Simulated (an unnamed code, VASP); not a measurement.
## Hf2CS2 (Hf2CS2 MXene, 1 layer): VASP beside the unnamed code

Aim: how closely do two programs agree when they are given the same cell, functional and k mesh? The structure shown is the end of the unnamed-code relaxation below.

Program: the unnamed code. Level of theory: plane waves, with VASP 6.6.1 beside it; PBE. Results are calculated unless marked as measured.

### Step 1. The starting structure

The cell holds 5 atoms: 2 S, 2 Hf and 1 C. Its edges and angles: a = 3.438 Å, b = 3.438 Å, c = 28.220 Å, α = 90.0°, β = 90.0°, γ = 120.0°. Vacuum lies along c.

### Step 2. The unnamed code: relaxation, PBE

The unnamed code runs on its default PAW (the set named soft_2) files.

This run makes the geometry at which the two programs are then compared.

File input.yaml:

```yaml
crystal:
  lattice:
    - [3.289, 0.0, 0.0]
    - [-1.6445, 2.848357553, 0.0]
    - [0.0, 0.0, 28.2202985305]
  atoms:
    - { symbol: S, position: [0.3333333333, 0.6666666667, 0.3897903485] }
    - { symbol: Hf, position: [0.6666666667, 0.3333333333, 0.4540135349] }
    - { symbol: C, position: [0.0, 0.0, 0.5] }
    - { symbol: Hf, position: [0.3333333333, 0.6666666667, 0.5459864651] }
    - { symbol: S, position: [0.6666666667, 0.3333333333, 0.6102096515] }
kpoints:
  mp_grid: { grid: [12, 12, 1] }
hamiltonian:
  xc: pbe
scf:
  occupations: { method: fermi_dirac, width: 0.05 }
  convergence: { dr2_threshold: 1.0e-08 }
efield:
  axis: 3
  dipole_correction: true
  ramp_position: 0.97
  ramp_width: 0.04
relax:
  f_tol: 0.01
  cell: { fix: [c, alpha, beta] }
output:
  write_potential: true
  write_density: true
  volumetric_format: npy
```

Started as:

```console
dft run input.yaml --threads 4 --pin off --max-ram 8192MiB --backend cpu --events-out ev --progress --plain --runs-dir out
```

Numbers of over 12 decimals in the logs are rounded to 6 here.

Output:

```text
Warning: relax.cell: scf.convergence.dr2_threshold = 1e-8 eV is looser than the 5e-10 eV advised for a relaxation that steers and ends on the stress (1e-10 eV for each atom of the cell: 5). What an SCF threshold leaves in a stress goes as its square root, and in the free energy as the threshold itself, and one threshold admits the most on a small cell: [figures from the program's tests cut] Set scf.convergence.dr2_threshold to 5e-10 eV or tighter. The threshold is an SCF's pass mark: one that does not reach it within its budget of iterations ends unconverged, or closes short of it on a stop that the run arms, and scf.convergence.dr2_threshold's page says what that costs each kind of run
Engine: dft, aarch64-unknown-linux-gnu
Pseudopotentials: kind: paw
Pseudopotential: S, paw, valence charge 6, recommended cutoff 420 eV (normal), S.paw
Pseudopotential: Hf, paw, valence charge 26, recommended cutoff 420 eV (normal), Hf.paw
Pseudopotential: C, paw, valence charge 4, recommended cutoff 420 eV (normal), C.paw
Functional definition: PBE
  parameter kappa = 0.804
  parameter beta = 0.066725
  exchange = pbe_x(kappa = kappa, mu = beta*pi^2/3)
  correlation = pbe_c(beta = beta)
Crystal: 5 atoms, lattice volume = 264.375 Å³
Basis set: ecut = 420 eV, 5243 PW (Γ), exchange–correlation on 48×48×384 points (8 copies of the dense FFT grid, shifted against one another)
Bands: 41, of which v1, the nominal top of the filled ones, is band 34 counted from 1 (33 counted from 0)
Symmetry: 6 space group operations
k-points: 19 of 144 (time reversal used)
Non-local potential: S, projectors of the file, l = 0: 2, l = 1: 2, l = 2: 2
Non-local potential: Hf, projectors of the file, l = 0: 3, l = 1: 2, l = 2: 2, l = 3: 3
Non-local potential: C, projectors of the file, l = 0: 2, l = 1: 2, l = 2: 1
PAW form: soft (Blöchl's): semilocal exchange-correlation on the pseudo side does not see the compensation charge
PAW one-centre angular grid: S, 110 points (default); XC on 64 Gauss nodes
PAW one-centre angular grid: Hf, 590 points (default); XC on 64 Gauss nodes
PAW one-centre angular grid: C, 110 points (default); XC on 64 Gauss nodes
Initial density: superposition of atomic densities (neutral atoms: chi_scale 0, normalization atom), corrected by the library's trained network
Initial wavefunctions: pseudopotential atomic-orbital guess
Functional: x = pbe(κ = 0.804, μ = 0.219515), c = pbe(β = 0.066725)
SCF iter   1: F=—  HF=-33503.230243 eV  |F-HF|=—  |Δ(HF+E_count)|=         —  Δρ=2.39e-3  dr2=4.65e-2  ethr=1.77e-3  p=-0.000 e·Å  D=-9.02e-8 V/Å  ΔV_dip=0.00 eV  dr2_dipole=4.52e-8  V_vac-E_F(+/−)=6.03/6.03 eV  ⟨swp⟩=8.4  Hψ=3536  notcnv=0  defer=4
efield: sawtooth ramp at fractional position 0.9700 (set: `efield.ramp_position`, or a place that a band, a saddle search or an elastic batch's reference lends), width 0.0400; the density the first Hamiltonian is built on has a dipole p = -0.000 e·Å; the dipole correction subtracts the counter field D = -9.02e-8 V/Å, which shifts the + side's vacuum level by +0.00 eV against the − side's; the planar-averaged density in the ramp window peaks in size at 1.1e-6 e/Å³
preconditioner: auto → LDOS  [insulator: Δε(μ)=0.166 eV  Ē_g=16.152 eV  σ=0.050 eV  W_gap=0.51  n_scr=18 (ndim 8)  ℏωp=18.3 eV  f_vac=0.667  D(μ)=2.20/eV (n_scr^D=10)  ε∞_Penn≈2.3  β→1.0]
SCF iter   2: F=—  HF=-33503.233682 eV  |F-HF|=—  |Δ(HF+E_count)|=   3.44e-3  Δρ=1.70e-3  dr2=9.21e-3  ethr=6.84e-5  p=0.000 e·Å  D=6.16e-6 V/Å  ΔV_dip=-0.00 eV  dr2_dipole=6.70e-8  V_vac-E_F(+/−)=6.11/6.11 eV  ⟨swp⟩=2.8  Hψ=1697  notcnv=0  defer=29
SCF iter   3: F=—  HF=-33503.231998 eV  |F-HF|=—  |Δ(HF+E_count)|=   1.68e-3  Δρ=6.08e-4  dr2=1.92e-3  ethr=1.35e-5  p=0.000 e·Å  D=2.85e-6 V/Å  ΔV_dip=-0.00 eV  dr2_dipole=1.03e-8  V_vac-E_F(+/−)=6.14/6.14 eV  ⟨swp⟩=2.2  Hψ=1468  notcnv=0  defer=29
SCF iter   4: F=—  HF=-33503.231582 eV  |F-HF|=—  |Δ(HF+E_count)|=   4.16e-4  Δρ=1.54e-4  dr2=1.29e-4  ethr=2.83e-6  p=0.000 e·Å  D=1.55e-6 V/Å  ΔV_dip=-0.00 eV  dr2_dipole=1.33e-9  V_vac-E_F(+/−)=6.12/6.12 eV  ⟨swp⟩=2.9  Hψ=1745  notcnv=0  defer=29
SCF iter   5: F=—  HF=-33503.231579 eV  |F-HF|=—  |Δ(HF+E_count)|=   2.98e-6  Δρ=3.70e-5  dr2=3.79e-6  ethr=1.90e-7  p=0.000 e·Å  D=3.51e-7 V/Å  ΔV_dip=-0.00 eV  dr2_dipole=7.34e-11  V_vac-E_F(+/−)=6.13/6.13 eV  ⟨swp⟩=2.0  Hψ=1333  notcnv=0  defer=29
SCF iter   6: F=—  HF=-33503.231613 eV  |F-HF|=—  |Δ(HF+E_count)|=   3.43e-5  Δρ=1.53e-5  dr2=4.87e-7  ethr=5.58e-9  p=0.000 e·Å  D=2.30e-7 V/Å  ΔV_dip=-0.00 eV  dr2_dipole=1.91e-12  V_vac-E_F(+/−)=6.13/6.13 eV  ⟨swp⟩=2.4  Hψ=1517  notcnv=0  defer=29
[...]
efield: sawtooth ramp at fractional position 0.9700 (set: `efield.ramp_position`, or a place that a band, a saddle search or an elastic batch's reference lends), width 0.0400; the density the first Hamiltonian is built on has a dipole p = 0.000 e·Å; the dipole correction subtracts the counter field D = 2.23e-7 V/Å, which shifts the + side's vacuum level by -0.00 eV against the − side's; the planar-averaged density in the ramp window peaks in size at 8.5e-8 e/Å³
preconditioner: auto → LDOS  [insulator: Δε(μ)=0.218 eV  Ē_g=16.246 eV  σ=0.050 eV  W_gap=0.75  n_scr=36 (ndim 8)  ℏωp=17.5 eV  f_vac=0.686  D(μ)=0.51/eV (n_scr^D=4)  ε∞_Penn≈2.2  β→1.0]
SCF iter   2: F=—  HF=-33503.881838 eV  |F-HF|=—  |Δ(HF+E_count)|=   3.12e-5  Δρ=9.43e-5  dr2=3.45e-5  ethr=1.58e-8  p=0.000 e·Å  D=1.42e-7 V/Å  ΔV_dip=-0.00 eV  dr2_dipole=1.55e-11  V_vac-E_F(+/−)=6.21/6.21 eV  ⟨swp⟩=3.0  Hψ=1899  notcnv=0
SCF iter   3: F=—  HF=-33503.881810 eV  |F-HF|=—  |Δ(HF+E_count)|=   2.81e-5  Δρ=2.82e-5  dr2=3.92e-6  ethr=1.58e-8  p=-0.000 e·Å  D=-1.49e-8 V/Å  ΔV_dip=0.00 eV  dr2_dipole=3.23e-14  V_vac-E_F(+/−)=6.21/6.21 eV  ⟨swp⟩=3.0  Hψ=1792  notcnv=0
SCF iter   4: F=—  HF=-33503.881816 eV  |F-HF|=—  |Δ(HF+E_count)|=   6.55e-6  Δρ=8.08e-6  dr2=2.38e-7  ethr=5.76e-9  p=0.000 e·Å  D=3.36e-8 V/Å  ΔV_dip=-0.00 eV  dr2_dipole=4.07e-13  V_vac-E_F(+/−)=6.21/6.21 eV  ⟨swp⟩=2.5  Hψ=1215  notcnv=0
SCF iter   5: F=-33503.881816 eV  HF=-33503.881816 eV  |F-HF|=4.77e-9  |Δ(HF+E_count)|=   9.97e-8  Δρ=1.40e-6  dr2=6.46e-9  ethr=1.47e-11  p=0.000 e·Å  D=9.99e-8 V/Å  ΔV_dip=-0.00 eV  dr2_dipole=2.13e-15  V_vac-E_F(+/−)=6.21/6.21 eV  ⟨swp⟩=10.7  Hψ=7102  notcnv=0
SCF 7 converged in 5 iterations: F = -33503.881816 eV  dr2 = 6.46e-9
relax step   7: F+E_penalty+E_count = -33503.88181615 eV  Δ(F+E_penalty+E_count) = -6.002e-3 eV  max|allowed force component| = 1.254e-3 eV/Å  Δτ_max = 0.0000 Å  P = +0.013 GPa  Ω = 288.803 Å³  fix = [c, alpha, beta]  reactions: c -0.005 GPa  stress off target by 2.23e-2 GPa on what of the cell is left free  SCF on the basis re-selected at this cell (its energy is not comparable with the rows above)  (5 SCF iters)
basis re-selected at this cell: Δ(F+E_penalty+E_count) = -6.002e-3 eV, ΔP = +0.018 GPa vs the last step (what re-selecting the basis moved, of the pressure what is left beyond the Pulay correction that the steps carried, after the strain that the cell walked since its last selection, with what the two solves' SCF thresholds leave and, on support functions, any second-order correction that the steps lacked; it is no m [...]
WARN: The output density's exchange-correlation potential varies sharply where the density is thin. Do not read a vacuum level from v_tot or v_xc, or from such a field of the output density. On a cell that repeats whose density bears no net charge and no dipole along the vacuum's axis use v_es (v_loc + v_h of the components); under efield.dipole_correction with no amplitude use v_es + v_field, which holds any externa [...]
SCF converged after 5 iterations
Free energy (F): -33503.881816 eV
Harris-Foulkes:  -33503.881816 eV  (|F-HF|=4.77e-9)
Internal energy: -33503.877048 eV  (E = F + TS)
E sigma→0 (E₀):  -33503.879432 eV
Entropy (-TS):   -0.004768 eV (-0.954 meV/atom)
Fermi energy:    -0.385779 eV
Dipole field:    D = 0.000000 V/Å  (p = 0.000000 e·Å, saw-weighted, corrected)
Work function:   Φ+ = 6.2061 eV   Φ− = 6.2061 eV
Levels:          The Fermi level and band energies are counted from a zero that moves with the ramp; work functions are not
--- Per-component energies (eV) ---
  E_band       = -1067.747902
  E_kinetic    = 1143.988139
  E_local      = -130615.267884  (includes V_loc(G=0)·N_el)
  E_nonlocal   = -2404.068665
  E_hartree    = 64371.252545
  E_xc         = -842.361032
  E_vxc        = -766.872923  (∫ρ·V_xc dr)
  E_paw        = -15153.785515  (= ΣΔE_a)
  E_vpaw       = 2831.985959  (= ΣTr[D̂ρ^β])
  E_aug_tail   = 0.000007  (compensation charges beyond the density's cutoff)
  E_efield     = 0.000000  (sawtooth field / dipole correction)
  E_vefield    = -0.000003  (∫n·V_field dr)
  E_ewald      = 49996.365358
  E_smearing   = -0.004768  (= −TS)
  E_closure    = 0.000000  (closes the sum)
  Σ components = -33503.881816   (vs F -33503.881816, Δ=0.00e0)
--- Forces (eV/Å), atoms counted from 1 ---
  atom   1  S      0.00000000     0.00000000     0.00125344
  atom   2  Hf     0.00000000    -0.00000000     0.00065452
  atom   3  C      0.00000000     0.00000000    -0.00000008
  atom   4  Hf     0.00000000     0.00000000    -0.00065471
  atom   5  S      0.00000000    -0.00000000    -0.00125357
  max |Σ_I F_I| component: 3.93e-7 eV/Å
--- Stress (GPa, compression-positive) ---
        0.022325      -0.000000      -0.000000
       -0.000000       0.022325      -0.000000
        0.000000      -0.000000      -0.004910
  P = ⅓ Tr σ = 0.0132 GPa (0.132 kbar)
--- Band table (eV; the first three rows and the last of 19) ---
  k-point 0: bands = [... 30 lower, -1.6181, -0.8958, 0.1134, 0.1134, 1.2661, 1.2661, 1.5771, 3.0780, ... 3 higher]
  k-point 1: bands = [... 30 lower, -1.6265, -0.7047, -0.6052, -0.2379, 1.1755, 1.6114, 1.8696, 3.0233, ... 3 higher]
  k-point 2: bands = [... 30 lower, -1.8498, -1.6832, -0.7460, -0.7279, 0.6943, 2.1144, 2.3752, 2.9564, ... 3 higher]
  k-point 18: bands = [... 30 lower, -2.7719, -2.4518, -2.4203, -2.4203, 2.5437, 2.5437, 2.6236, 4.3056, ... 3 higher]
--- Relaxed structure (6 steps of the walk, 4 accepted, 1 SCFs on fresh bases) ---
  F+E_penalty+E_count = -33503.88181615 eV   max|allowed force component| = 1.254e-3 eV/Å   (the final SCF, on the basis selected at the relaxed cell)
  cell:  # Å, volume = 288.8029 Å³
    - [3.437595, 1.0998208724140476e-17, 0]
    - [-1.718797, 2.977044, 0]
    - [0, 0, 28.2202985305]
  atoms:
    - { symbol: S, position: [0.333333, 0.666667, 0.398024] }
    - { symbol: Hf, position: [0.666667, 0.333333, 0.453102] }
    - { symbol: C, position: [0, 0, 0.500000] }
    - { symbol: Hf, position: [0.333333, 0.666667, 0.546898] }
    - { symbol: S, position: [0.666667, 0.333333, 0.601976] }
```

Elapsed: 30 s, on 4 threads of Arm Neoverse V2, shared host; peak memory 0.67 GiB.

Reading the cycles: dr2 is the Hartree energy of the density residual (eV), the measure of convergence; HF is the Harris–Foulkes estimate of the energy, which meets the free energy F at convergence.

### Step 3. VASP: single point, PBE

The same cell, functional, mesh and smearing now go to VASP, with its own data sets.

Lines of VASP's logs that name or quote its potential files are left out.

File INCAR:

```
SYSTEM = Hf2CS2
PREC = Accurate
ENCUT = 600
EDIFF = 1E-06
NELM = 120
ISMEAR = -1
SIGMA = 0.05
LREAL = .FALSE.
ALGO = Normal
GGA = PE
NBANDS = 24
LASPH = .TRUE.
LORBIT = 11
LWAVE = .FALSE.
LCHARG = .FALSE.
ISIF = 2
LDIPOL = .TRUE.
IDIPOL = 3
DIPOL = 0.5 0.5 0.5
LVHAR = .TRUE.
GGA_COMPAT = .FALSE.
NELMDL = -8
KPAR = 2
```

File POSCAR:

```
Hf2CS2
1.0
    3.4375945861      0.0000000000      0.0000000000
   -1.7187972931      2.9770442395      0.0000000000
    0.0000000000      0.0000000000     28.2202985305
S Hf C
2 2 1
Direct
    0.3333333333      0.6666666667      0.3980239808
    0.6666666667      0.3333333333      0.6019760197
    0.6666666667      0.3333333333      0.4531020987
    0.3333333333      0.6666666667      0.5468979016
    0.0000000000      0.0000000000      0.4999999992
```

File KPOINTS:

```
Automatic mesh
0
Gamma
12 12 1
0 0 0
```

The projector-augmented-wave data sets are S, Hf_pv and C (PBE family, release 64).

Started as:

```console
mpirun -np 2 vasp_std
```

Output:

```text
[banner, memory and clock lines left out]
running    2 mpi-ranks, on    1 nodes
 distrk:  each k-point on    1 cores,    2 groups
 distr:  one band on    1 cores,    1 groups

 POSCAR found type information on POSCAR S HfC
 POSCAR found :  3 types and       5 ions
 LDA part: xc-table for (Slater+PW92), standard interpolation
 POSCAR, INCAR and KPOINTS ok, starting setup
 FFT: planning ... GRIDC
 FFT: planning ... GRID_SOFT
 FFT: planning ... GRID
 WAVECAR not read
 entering main loop
       N       E                     dE             d eps       ncg     rms          rms(c)
DAV:   1     0.222723801990E+03    0.22272E+03   -0.17872E+04  1120   0.131E+03
DAV:   2    -0.236213984242E+02   -0.24635E+03   -0.24116E+03  1240   0.260E+02
DAV:   3    -0.478536666681E+02   -0.24232E+02   -0.23916E+02  1192   0.727E+01
DAV:   4    -0.486025102615E+02   -0.74884E+00   -0.74688E+00  1336   0.143E+01
DAV:   5    -0.486156863632E+02   -0.13176E-01   -0.13172E-01  1256   0.188E+00
DAV:   6    -0.486162543478E+02   -0.56798E-03   -0.56791E-03  1344   0.359E-01
DAV:   7    -0.486162771470E+02   -0.22799E-04   -0.22799E-04  1256   0.627E-02
DAV:   8    -0.486162783158E+02   -0.11688E-05   -0.11681E-05  1120   0.135E-02    0.742E+01
DAV:   9    -0.436424576792E+02    0.49738E+01   -0.23735E+01  1088   0.215E+01    0.544E+01
DAV:  10    -0.436785013578E+02   -0.36044E-01   -0.38381E+00  1128   0.106E+01    0.667E+00
DAV:  11    -0.435153636860E+02    0.16314E+00   -0.72159E-01  1264   0.474E+00    0.297E+00
DAV:  12    -0.435124166813E+02    0.29470E-02   -0.17765E-01  1256   0.193E+00    0.146E+00
DAV:  13    -0.435100759032E+02    0.23408E-02   -0.55612E-02  1176   0.112E+00    0.880E-01
DAV:  14    -0.435084071423E+02    0.16688E-02   -0.18147E-02  1224   0.625E-01    0.362E-01
[...]
DAV:  22    -0.435087529979E+02   -0.36120E-04   -0.53586E-06  1120   0.101E-02    0.317E-02
DAV:  23    -0.435087789315E+02   -0.25934E-04   -0.17463E-06   936   0.572E-03    0.243E-02
DAV:  24    -0.435087992061E+02   -0.20275E-04   -0.47719E-06  1040   0.803E-03    0.137E-02
DAV:  25    -0.435088231039E+02   -0.23898E-04   -0.46944E-06   992   0.889E-03    0.556E-03
DAV:  26    -0.435088305600E+02   -0.74561E-05   -0.93736E-07   872   0.414E-03    0.701E-03
DAV:  27    -0.435088341761E+02   -0.36161E-05   -0.16303E-07   800   0.188E-03    0.439E-03
DAV:  28    -0.435088371710E+02   -0.29950E-05   -0.39660E-07   808   0.233E-03    0.170E-03
DAV:  29    -0.435088375123E+02   -0.34132E-06   -0.47045E-08   768   0.115E-03
   1 F= -.43508838E+02 E0= -.43506390E+02  d E =-.489421E-02
```

(Continued in part 2 of 2.)

[Lines on the potential files, build, host, timing and source positions are cut from VASP's logs without a mark.]

[Logs are printed without paths, hosts, clocks, repeated set-up lines and the standing remarks that a program may print on its own settings, such as how far it seeks lower states.]

[Hosts, paths, dates, database ids (printed as entryN), source tags and the programs' standing remarks are cut or masked in the printed files.]

[VASP runs that did not converge can be left out without a line of their own.]
